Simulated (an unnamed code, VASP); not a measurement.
# CuWO2: VASP beside the unnamed code

```
W Cu O
1.0
     3.65630    0.00000    0.00000
     0.00000    7.31261    0.00000
     0.00000    0.00000    3.01267
W Cu O
2 2 4
Direct
  0.50000 0.25000 0.50000
  0.50000 0.75000 0.50000
  0.00000 0.00000 0.00000
  0.00000 0.50000 0.00000
  0.00000 0.25000 0.00000
  0.00000 0.75000 0.00000
  0.50000 0.00000 0.00000
  0.50000 0.50000 0.00000
```

The cell was built by a generator and needn't be a form met in nature.

Alike in both runs: task density of states; functional PBE; k mesh 5 × 3 × 6; occupations tetrahedron; collinear spin; Hubbard terms Cu d U = 6.66 eV.

|  | VASP | unnamed code |
| --- | --- | --- |
| version | VASP 6.6.1 | unnamed code |
| potentials or method | VASP PAW PBE potentials, release 64 (W_sv, Cu, O) | PAW plane waves |
| plane-wave cutoff (eV) | 520 | 420 |
| valence electrons in the cell | 74 | 90 |

VASP gave:

* pressure (GPa): 17.8
* net moment per atom (μB): 0.41
* size of the moment on the site where the two differ most (μB): 1.35

**Question.** Which values does the unnamed code return?

**Answer.** Pressure (GPa): 26.0; net moment per atom (μB): 0.42; size of the moment on the site where the two differ most (μB): 1.07.

Site moments also hang on the region over which each program counts them. The programs project onto different local orbitals, so the same U acts differently. The two sets of potentials don't hold the same shells in valence. The unnamed code warned: «band_table_not_solved_further».

Caveats: the bands computed are all filled at some k points, so no gap is given. The state reached can hang on the start; a lower one may exist. The runs have no spin-orbit coupling, so splittings on W are missing.
